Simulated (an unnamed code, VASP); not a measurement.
# Cross-check of RbSnH3 between VASP and the unnamed code, part 2 of 2

Aim: how closely do two programs agree when they are given the same cell, functional and k mesh? The cell is generated by rule, not measured, and may not be a known phase. The cell is taken from a series of runs on this material, whose earlier steps may have relaxed, scaled, displaced or heated it; both programs get it as it stands.

VASP 6.6.1 and the unnamed code.

So far: Set-up; VASP: zone-centre phonons, LDA.

## (2) VASP: zone-centre phonons, LDA (continued)

Level of this step: LDA; plane waves and PAW (Rb_sv, Sn_d, H); invented cell (VASP).

Parts of OUTCAR (step 2):

```text
ion  position               nearest neighbor table
   1  0.000  0.000  0.000-   3 3.03   4 3.03   5 3.03   4 3.03   5 3.03   3 3.03   5 3.03   5 3.03
                             3 3.03   4 3.03   4 3.03   3 3.03   2 3.71   2 3.71   2 3.71   2 3.71
   2  0.500  0.500  0.500-   3 2.14   4 2.14   5 2.14   3 2.14   4 2.14   5 2.14   1 3.71   1 3.71
                             1 3.71   1 3.71   1 3.71   1 3.71   1 3.71   1 3.71
   3  0.500  0.500  0.000-   2 2.14   2 2.14   1 3.03   1 3.03   1 3.03   1 3.03
   4  0.500  0.000  0.500-   2 2.14   2 2.14   1 3.03   1 3.03   1 3.03   1 3.03
   5  0.000  0.500  0.500-   2 2.14   2 2.14   1 3.03   1 3.03   1 3.03   1 3.03

  LATTYP: Found a simple cubic cell.
 ALAT       =     4.2844604179

 Subroutine GETGRP returns: Found 48 space group operations
 (whereof 48 operations were pure point group operations)

The static configuration has the point symmetry O_h .

 Found     20 irreducible k-points:

   k-points           NKPTS =     20   k-points in BZ     NKDIM =     20   number of bands    NBANDS=     19

   dimension x,y,z NGX =    32 NGY =   32 NGZ =   32
   dimension x,y,z NGXF=    64 NGYF=   64 NGZF=   64

   ENCUT  =  500.0 eV  36.75 Ry    6.06 a.u.   7.81  7.81  7.81*2*pi/ulx,y,z

   NELECT =      26.0000    total number of electrons

 k-points in reciprocal lattice and weights: Automatic mesh
   0.00000000  0.00000000  0.00000000       0.005
   0.16666667  0.00000000  0.00000000       0.028
   0.33333333  0.00000000  0.00000000       0.028
   0.50000000  0.00000000  0.00000000       0.014
   0.16666667  0.16666667  0.00000000       0.056
   0.33333333  0.16666667  0.00000000       0.111
   0.50000000  0.16666667  0.00000000       0.056
   0.33333333  0.33333333  0.00000000       0.056
   0.50000000  0.33333333  0.00000000       0.056
[...]
0.50000000  0.50000000  0.33333333       0.028
   0.50000000  0.50000000  0.50000000       0.005

 average (electrostatic) potential at core
       1 -35.3571       2-103.1256       3 -32.6333       4 -32.6333       5 -32.6333

  Total       -0.0106674     -0.0106674     -0.0106674     -0.0000000     -0.0000000      0.0000000
  in kB       -0.2173098     -0.2173098     -0.2173098     -0.0000000     -0.0000000      0.0000000
  external PRESSURE =      -0.2173098 kB  Pullay stress =       0.0000000 kB

  energy-cutoff  :      500.00
  volume of cell :       78.65
      direct lattice vectors                 reciprocal lattice vectors
     4.284460418  0.000000000  0.000000000     0.233401619  0.000000000  0.000000000
     0.000000000  4.284460418  0.000000000     0.000000000  0.233401619  0.000000000
     0.000000000  0.000000000  4.284460418     0.000000000  0.000000000  0.233401619

 POSITION                                       TOTAL-FORCE (eV/Angst)
 -----------------------------------------------------------------------------------
      0.00000      0.00000      0.00000         0.000000      0.000000      0.000000
      2.14223      2.14223      2.14223         0.000000      0.000000      0.000000
      2.14223      2.14223      0.00000         0.000000      0.000000      0.000000
      2.14223      0.00000      2.14223         0.000000      0.000000      0.000000
      0.00000      2.14223      2.14223         0.000000      0.000000      0.000000
 -----------------------------------------------------------------------------------
    total drift:                                0.000000      0.000000     -0.000000

 Eigenvectors and eigenvalues of the dynamical matrix
 ----------------------------------------------------

   1 f  =   17.318791 THz   108.817176 2PiTHz  577.692701 cm-1    71.624734 meV
             X         Y         Z           dx          dy          dz
      0.000000  0.000000  0.000000     0.014472    0.001097    0.000020
      2.142230  2.142230  2.142230     0.119078    0.009023    0.000168
      2.142230  2.142230  0.000000    -0.699808   -0.053026   -0.000030
      2.142230  0.000000  2.142230    -0.699808   -0.001584   -0.000990
      0.000000  2.142230  2.142230    -0.020904   -0.053026   -0.000990

   2 f  =   17.318791 THz   108.817176 2PiTHz  577.692701 cm-1    71.624734 meV
             X         Y         Z           dx          dy          dz
      0.000000  0.000000  0.000000    -0.000018   -0.000027    0.014514
      2.142230  2.142230  2.142230    -0.000152   -0.000225    0.119419
      2.142230  2.142230  0.000000     0.000893    0.001320   -0.020964
      2.142230  0.000000  2.142230     0.000893    0.000039   -0.701813
      0.000000  2.142230  2.142230     0.000027    0.001320   -0.701813

   3 f  =   17.318791 THz   108.817176 2PiTHz  577.692701 cm-1    71.624734 meV
             X         Y         Z           dx          dy          dz
      0.000000  0.000000  0.000000     0.001097   -0.014472   -0.000026
      2.142230  2.142230  2.142230     0.009023   -0.119078   -0.000212
      2.142230  2.142230  0.000000    -0.053028    0.699808    0.000037
      2.142230  0.000000  2.142230    -0.053028    0.020904    0.001248
      0.000000  2.142230  2.142230    -0.001584    0.699808    0.001248

   4 f  =   16.762010 THz   105.318816 2PiTHz  559.120474 cm-1    69.322073 meV
             X         Y         Z           dx          dy          dz
      0.000000  0.000000  0.000000     0.000000    0.000000   -0.000000
      2.142230  2.142230  2.142230    -0.000000    0.000000    0.000000
      2.142230  2.142230  0.000000     0.108887    0.695654    0.000000
      2.142230  0.000000  2.142230    -0.108887   -0.000000   -0.064881
      0.000000  2.142230  2.142230     0.000000   -0.695654    0.064881

   5 f  =   16.762010 THz   105.318816 2PiTHz  559.120474 cm-1    69.322073 meV
             X         Y         Z           dx          dy          dz
      0.000000  0.000000  0.000000    -0.000000   -0.000000    0.000000
      2.142230  2.142230  2.142230     0.000000   -0.000000    0.000000
      2.142230  2.142230  0.000000    -0.016030   -0.063160   -0.000000
      2.142230  0.000000  2.142230     0.016030    0.000000   -0.704098
      0.000000  2.142230  2.142230     0.000000    0.063160    0.704098

   6 f  =   16.762010 THz   105.318816 2PiTHz  559.120474 cm-1    69.322073 meV
             X         Y         Z           dx          dy          dz
      0.000000  0.000000  0.000000     0.000000    0.000000    0.000000
      2.142230  2.142230  2.142230    -0.000000   -0.000000   -0.000000
      2.142230  2.142230  0.000000    -0.698489    0.109894   -0.000000
      2.142230  0.000000  2.142230     0.698489   -0.000000    0.006044
      0.000000  2.142230  2.142230     0.000000   -0.109894   -0.006044

   7 f  =    2.503244 THz    15.728348 2PiTHz   83.499244 cm-1    10.352582 meV
             X         Y         Z           dx          dy          dz
      0.000000  0.000000  0.000000    -0.008423   -0.006158   -0.763930
      2.142230  2.142230  2.142230     0.007068    0.005168    0.641016
      2.142230  2.142230  0.000000     0.000509    0.000372    0.032604
      2.142230  0.000000  2.142230     0.000509    0.000263    0.046151
      0.000000  2.142230  2.142230     0.000359    0.000372    0.046151

   8 f  =    2.503244 THz    15.728348 2PiTHz   83.499244 cm-1    10.352582 meV
             X         Y         Z           dx          dy          dz
      0.000000  0.000000  0.000000    -0.523215    0.556725    0.001281
      2.142230  2.142230  2.142230     0.439031   -0.467149   -0.001075
      2.142230  2.142230  0.000000     0.031609   -0.033633   -0.000055
      2.142230  0.000000  2.142230     0.031609   -0.023760   -0.000077
      0.000000  2.142230  2.142230     0.022330   -0.033633   -0.000077

   9 f  =    2.503244 THz    15.728348 2PiTHz   83.499244 cm-1    10.352582 meV
             X         Y         Z           dx          dy          dz
      0.000000  0.000000  0.000000     0.556663    0.523180   -0.010355
      2.142230  2.142230  2.142230    -0.467097   -0.439002    0.008689
      2.142230  2.142230  0.000000    -0.033629   -0.031607    0.000442
      2.142230  0.000000  2.142230    -0.033629   -0.022329    0.000626
      0.000000  2.142230  2.142230    -0.023758   -0.031607    0.000626

  10 f/i=    0.014713 THz     0.092443 2PiTHz    0.490767 cm-1     0.060847 meV
             X         Y         Z           dx          dy          dz
      0.000000  0.000000  0.000000    -0.225412   -0.604069   -0.000149
      2.142230  2.142230  2.142230    -0.263887   -0.707174   -0.000175
      2.142230  2.142230  0.000000    -0.024420   -0.065442   -0.000016
      2.142230  0.000000  2.142230    -0.024420   -0.064909   -0.000016
      0.000000  2.142230  2.142230    -0.024221   -0.065442   -0.000016

  11 f/i=    0.014713 THz     0.092443 2PiTHz    0.490767 cm-1     0.060847 meV
             X         Y         Z           dx          dy          dz
      0.000000  0.000000  0.000000    -0.603740    0.225295   -0.021237
      2.142230  2.142230  2.142230    -0.706789    0.263749   -0.024862
      2.142230  2.142230  0.000000    -0.065407    0.024407   -0.002282
      2.142230  0.000000  2.142230    -0.065407    0.024208   -0.002301
      0.000000  2.142230  2.142230    -0.064873    0.024407   -0.002301

  12 f/i=    0.014713 THz     0.092443 2PiTHz    0.490767 cm-1     0.060847 meV
             X         Y         Z           dx          dy          dz
      0.000000  0.000000  0.000000    -0.019949    0.007285    0.644406
      2.142230  2.142230  2.142230    -0.023354    0.008528    0.754396
      2.142230  2.142230  0.000000    -0.002161    0.000789    0.069243
      2.142230  0.000000  2.142230    -0.002161    0.000783    0.069812
      0.000000  2.142230  2.142230    -0.002144    0.000789    0.069812

  13 f/i=   36.964927 THz   232.257485 2PiTHz 1233.017238 cm-1   152.874585 meV
             X         Y         Z           dx          dy          dz
      0.000000  0.000000  0.000000    -0.019513    0.000265   -0.000000
      2.142230  2.142230  2.142230    -0.070911    0.000962   -0.000000
      2.142230  2.142230  0.000000    -0.021122    0.000286    0.000000
      2.142230  0.000000  2.142230    -0.021122   -0.013517    0.000000
      0.000000  2.142230  2.142230     0.996752    0.000286   -0.000000

  14 f/i=   36.964927 THz   232.257485 2PiTHz 1233.017238 cm-1   152.874585 meV
             X         Y         Z           dx          dy          dz
      0.000000  0.000000  0.000000    -0.000000    0.000000    0.019515
      2.142230  2.142230  2.142230    -0.000000    0.000000    0.070917
      2.142230  2.142230  0.000000    -0.000000   -0.000000   -0.996844
      2.142230  0.000000  2.142230    -0.000000   -0.000000    0.021124
      0.000000  2.142230  2.142230     0.000000    0.000000    0.021124

  15 f/i=   36.964927 THz   232.257485 2PiTHz 1233.017238 cm-1   152.874585 meV
             X         Y         Z           dx          dy          dz
      0.000000  0.000000  0.000000     0.000265    0.019513   -0.000000
      2.142230  2.142230  2.142230     0.000962    0.070911    0.000000
      2.142230  2.142230  0.000000     0.000286    0.021122    0.000000
      2.142230  0.000000  2.142230     0.000286   -0.996752    0.000000
      0.000000  2.142230  2.142230    -0.013517    0.021122    0.000000

 ELASTIC MODULI CONTR FROM IONIC RELAXATION (kBar)
 Direction    XX          YY          ZZ          XY          YZ          ZX
 --------------------------------------------------------------------------------
 XX           0.0000      0.0000      0.0000      0.0000      0.0000      0.0000
 YY           0.0000      0.0000      0.0000      0.0000      0.0000      0.0000
 ZZ           0.0000      0.0000      0.0000      0.0000      0.0000      0.0000
 XY           0.0000      0.0000      0.0000      0.0000      0.0000      0.0000
 YZ           0.0000      0.0000      0.0000      0.0000      0.0000      0.0000
 ZX           0.0000      0.0000      0.0000      0.0000      0.0000      0.0000
 --------------------------------------------------------------------------------
```

The k-mesh is coarse for a metal.

## (3) the unnamed code: zone-centre phonons, LDA

Unnamed-code runs on norm-conserving files, of PseudoDojo where its log says so.

The same cell, functional (in two slightly different forms), mesh and smearing now go to the unnamed code.

input.yaml reads:

```yaml
crystal:
  lattice:
    - [4.2844604179, 0.0, 0.0]
    - [0.0, 4.2844604179, 0.0]
    - [0.0, 0.0, 4.2844604179]
  atoms:
    - { symbol: Rb, position: [0.0, 0.0, 0.0] }
    - { symbol: Sn, position: [0.5, 0.5, 0.5] }
    - { symbol: H, position: [0.5, 0.5, 0.0] }
    - { symbol: H, position: [0.5, 0.0, 0.5] }
    - { symbol: H, position: [0.0, 0.5, 0.5] }
kpoints:
  mp_grid: { grid: [6, 6, 6] }
hamiltonian:
  xc: lda
  pseudopotentials: { kind: nc, accuracy: standard }
scf:
  occupations: { method: gaussian, width: 0.27211 }
output:
  eigenvalues: true
basis:
  ecutwfc: 870.764
phonons:
  method: dfpt
```

Started as:

```
$ dft run input.yaml --threads 4 --pin off --max-ram 8192MiB --backend cpu --events-out ev --progress --plain --runs-dir out
```

The program printed:

```text
Warning: basis.ecutwfc = 870.764 eV is below the records' recommended 1006.821291 eV, and the density's cutoff is lower with it unless basis.ecutrho_ratio is high enough to keep the records' density cutoff: compare with a run at a higher cutoff
zone centre: on kpoints.mp_grid the ground state, and the responses unless they are solved on pairs of k-points, stand on 64 of the mesh's 216 k-points, reduced under 8 symmetry operations, with k and −k counted as one. Each operation leaves every solved displacement unchanged or reverses it
Engine: dft, aarch64-unknown-linux-gnu
Pseudopotentials: kind: nc
Pseudopotential: Rb, nc, valence charge 9, recommended cutoff 571.439111 eV (normal), Rb.nc.paw (PseudoDojo's, or run here from an input of PseudoDojo's; its table is named by hamiltonian.pseudopotentials.accuracy)
Pseudopotential: Sn, nc, valence charge 14, recommended cutoff 979.609905 eV (normal), Sn.nc.paw (PseudoDojo's, or run here from an input of PseudoDojo's; its table is named by hamiltonian.pseudopotentials.accuracy)
Pseudopotential: H, nc, valence charge 1, recommended cutoff 1006.821291 eV (normal), H.nc.paw (PseudoDojo's, or run here from an input of PseudoDojo's; its table is named by hamiltonian.pseudopotentials.accuracy)
Functional definition: SPW92
  exchange = slater_x
  correlation = pw_c
Crystal: 5 atoms, lattice volume = 78.648 Å³
Basis set: ecut = 870.764 eV, 4625 PW (Γ), exchange–correlation on 90×90×90 points (8 copies of the dense FFT grid, shifted against one another)
Bands: 18, of which v1, the nominal top of the filled ones, is band 13 counted from 1 (12 counted from 0)
Symmetry: 48 space group operations
k-points: 64 of 216 (irreducible under 8 space group operations)
Non-local potential: Rb, projectors of the file, l = 0: 2, l = 1: 2, l = 2: 2
Non-local potential: Sn, projectors of the file, l = 0: 2, l = 1: 2, l = 2: 2
Non-local potential: H, projectors of the file, l = 0: 2, l = 1: 1
Initial density: superposition of atomic densities (chi_scale 0.1, normalization cell, long waves kept (reshape's long-wave potential 0.00 eV rms))
Initial wavefunctions: pseudopotential atomic-orbital guess
Functional: x = slater, c = lda
SCF iter   1: F=—  HF=-2923.554627 eV  |F-HF|=—  |Δ(HF+E_count)|=         —  Δρ=5.09e-2  dr2=2.44e0  ethr=3.10e-3  ⟨swp⟩=6.3  Hψ=6920  notcnv=0
preconditioner: auto → Resta (q_TF=auto, 2.269 Å⁻¹)  ε∞=2.6  [insulator: Δε(μ)=0.416 eV  Ē_g=16.081 eV  σ=0.272 eV  W_gap=0.52  n_scr=18 (ndim 8)  ℏωp=20.5 eV  f_vac=0.000  D(μ)=1.08/eV (n_scr^D=6)  ε∞_Penn≈2.6]
SCF iter   2: F=—  HF=-2922.690680 eV  |F-HF|=—  |Δ(HF+E_count)|=   8.64e-1  Δρ=1.85e-2  dr2=3.55e-1  ethr=3.10e-3  ⟨swp⟩=2.0  Hψ=2696  notcnv=0  defer=18
preconditioner: auto → Kerker (q_TF=auto, 2.269 Å⁻¹)  [metal: Δε(μ)=0.241 eV  Ē_g=11.449 eV  σ=0.272 eV  W_gap=0.41  n_scr=18 (ndim 8)  ℏωp=15.7 eV  f_vac=0.000  D(μ)=1.28/eV (n_scr^D=6)]
SCF iter   3: F=—  HF=-2922.558956 eV  |F-HF|=—  |Δ(HF+E_count)|=   1.32e-1  Δρ=3.55e-3  dr2=5.69e-3  ethr=1.36e-3  ⟨swp⟩=2.3  Hψ=1672  notcnv=0  defer=18
SCF iter   4: F=—  HF=-2922.561125 eV  |F-HF|=—  |Δ(HF+E_count)|=   2.17e-3  Δρ=1.22e-3  dr2=9.86e-4  ethr=2.19e-5  ⟨swp⟩=1.8  Hψ=1788  notcnv=0  defer=24
SCF iter   5: F=—  HF=-2922.561228 eV  |F-HF|=—  |Δ(HF+E_count)|=   1.02e-4  Δρ=2.78e-4  dr2=7.36e-5  ethr=3.79e-6  ⟨swp⟩=2.5  Hψ=1976  notcnv=0  defer=24
SCF iter   6: F=—  HF=-2922.561238 eV  |F-HF|=—  |Δ(HF+E_count)|=   1.07e-5  Δρ=8.28e-5  dr2=7.44e-6  ethr=2.83e-7  ⟨swp⟩=2.0  Hψ=1395  notcnv=0  defer=24
SCF iter   7: F=—  HF=-2922.561223 eV  |F-HF|=—  |Δ(HF+E_count)|=   1.48e-5  Δρ=1.92e-5  dr2=5.91e-7  ethr=2.86e-8  ⟨swp⟩=2.0  Hψ=1404  notcnv=0  defer=24
SCF iter   8: F=—  HF=-2922.561187 eV  |F-HF|=—  |Δ(HF+E_count)|=   3.62e-5  Δρ=4.48e-6  dr2=1.89e-8  ethr=2.27e-9  ⟨swp⟩=2.0  Hψ=1556  notcnv=0  defer=24
SCF iter   9: F=—  HF=-2922.561187 eV  |F-HF|=—  |Δ(HF+E_count)|=   2.12e-9  Δρ=1.25e-6  dr2=9.54e-10  ethr=7.27e-11  ⟨swp⟩=2.0  Hψ=1912  notcnv=0  defer=24
SCF iter  10: F=—  HF=-2922.561187 eV  |F-HF|=—  |Δ(HF+E_count)|=  1.46e-10  Δρ=1.87e-7  dr2=1.43e-11  ethr=3.67e-12  ⟨swp⟩=2.0  Hψ=1926  notcnv=0  defer=24
SCF iter  11: F=-2922.561187 eV  HF=-2922.561187 eV  |F-HF|=4.55e-13  |Δ(HF+E_count)|=  9.09e-13  Δρ=1.87e-8  dr2=2.06e-13  ethr=1.00e-12  ⟨swp⟩=9.0  Hψ=5844  notcnv=0
SCF 1 converged in 11 iterations: F = -2922.561187 eV  dr2 = 2.06e-13
DFPT response loops at Γ: preconditioner auto → Kerker (q_TF=auto, 2.269 Å⁻¹) (partly filled bands, converged f_vac=0.000); β = 1.00, the filter's whole step (`scf.mixing.beta` (0.50) is not read by the response loops under this deck's `scf.mixing.preconditioner`; to damp them name `kerker` or `kerker_dos`, under which they read `scf.mixing.beta`, and type it under 1.00, their step now; both keys bind the ground state too); Broyden in place of MSR1
SCF converged after 11 iterations
Free energy (F): -2922.561187 eV
Harris-Foulkes:  -2922.561187 eV  (|F-HF|=4.55e-13)
Internal energy: -2922.500552 eV  (E = F + TS)
E sigma→0 (E₀):  -2922.530870 eV
Entropy (-TS):   -0.060635 eV (-12.127 meV/atom)
Fermi energy:    7.235408 eV
--- Per-component energies (eV) ---
  E_band       = -196.935662
  E_kinetic    = 1514.237522
  E_local      = -1926.822607  (includes V_loc(G=0)·N_el)
  E_nonlocal   = -643.178561
  E_hartree    = 689.636272
  E_xc         = -809.476602
  E_vxc        = -520.444546  (∫ρ·V_xc dr)
  E_ewald      = -1746.896576
  E_smearing   = -0.060635  (= −TS)
  E_closure    = 0.000000  (closes the sum)
  Σ components = -2922.561187   (vs F -2922.561187, Δ=0.00e0)
--- Band table (eV; the first three rows and the last of 64) ---
  k-point 0: bands = [... 9 lower, -2.9188, 4.3163, 4.3163, 7.4080, 7.4080, 7.4080, 9.4967, 12.1605, ... 1 higher]
  k-point 1: bands = [... 9 lower, -2.6137, 3.4315, 4.4058, 7.3680, 7.3680, 7.5139, 10.8801, 11.4015, ... 1 higher]
  k-point 2: bands = [... 9 lower, -1.9396, 1.9335, 4.6058, 7.2754, 7.2754, 8.1603, 10.3276, 11.8011, ... 1 higher]
  k-point 63: bands = [... 9 lower, 0.3741, 1.5769, 1.5769, 1.5769, 10.5908, 10.5908, 10.5908, 14.2002, ... 1 higher]
--- Phonons (Γ-DFPT): 4 representative perturbations + reference, on 64 of 216 k-points (Σ response iterations 12) ---
  k mesh reduced under 8 symmetry operations, with k and −k counted as one. Each operation leaves every solved displacement unchanged or reverses it
  ASR residual: 1.626e-5 → 0.000e0 eV/Å²; symmetrization residual: 2.413e-6 eV/Å²
  ASR residual per site (eV/Å²): 1.52e-6 1.63e-5 2.23e-6 2.23e-6 2.23e-6
  Γ frequencies (cm⁻¹): -1214.85 -1214.85 -1214.85 0.00 0.00 0.00 82.73 82.73 82.73 557.96 557.96 557.96 576.77 576.77 576.77
  non-analytic LO–TO correction: not included (Born effective charges unavailable; polar crystals: no LO–TO splitting at Γ)
```

It took 26 s on 4 threads of Arm Neoverse V2, shared host; peak memory 0.99 GiB.

The column dr2 measures how far the density is from self-consistency, as an energy; F and HF (Harris–Foulkes) agree once it is small.

## (4) Differences

Known differences besides the potentials themselves: the cutoff is 870.764 eV in the unnamed code and 500 eV in VASP; VASP's log shows a relativistic correction to its local exchange, the unnamed code's none; the unnamed code's log warns that its cutoff lies below the recommended one. Total energies have different zeros and are not compared.

Both answers:

| quantity | unnamed code | VASP | difference |
| --- | --- | --- | --- |
| optical mode 1 to 3 (imaginary, printed as negative) (cm⁻¹) | -1214.8 | -1233.0 | +18.2 |
| optical mode 4 to 6 (cm⁻¹) | 82.7 | 83.5 | -0.92 % |
| optical mode 7 to 9 (cm⁻¹) | 558.0 | 559.1 | -0.21 % |
| optical mode 10 to 12 (cm⁻¹) | 576.8 | 577.7 | -0.16 % |

Modes are paired by rising frequency, not by their patterns, so a pair may set unlike modes beside each other; they are those without the splitting of longitudinal modes.

## (5) What came out

| Property | Result |
| --- | --- |
| r.m.s. difference of the optical zone-centre modes, each program's sorted by frequency (zone-centre phonons, LDA) | 9.1 cm⁻¹ |
| difference in optical mode 4 to 6 (zone-centre phonons, LDA) | -0.9 % |

What this shows: The r.m.s. difference of the optical zone-centre modes, each program's sorted by frequency is 9.1 cm⁻¹ (zone-centre phonons, LDA). Among the rows given in per cent, the largest difference of the zone-centre phonons, LDA pair is in optical mode 4 to 6, -0.9 %. 1 further pair of this series is not shown here. How closely two codes agree says nothing of how well the functional describes the real material.

[Lines on the potential files, build, host, timing and source positions are cut from VASP's logs without a mark.]

[Logs are printed without paths, hosts, clocks, repeated set-up lines and the standing remarks that a program may print on its own settings, such as how far it seeks lower states.]

[Hosts, paths, dates, database ids (printed as entryN), source tags and the programs' standing remarks are cut or masked in the printed files.]

[VASP runs that did not converge can be left out without a line of their own.]
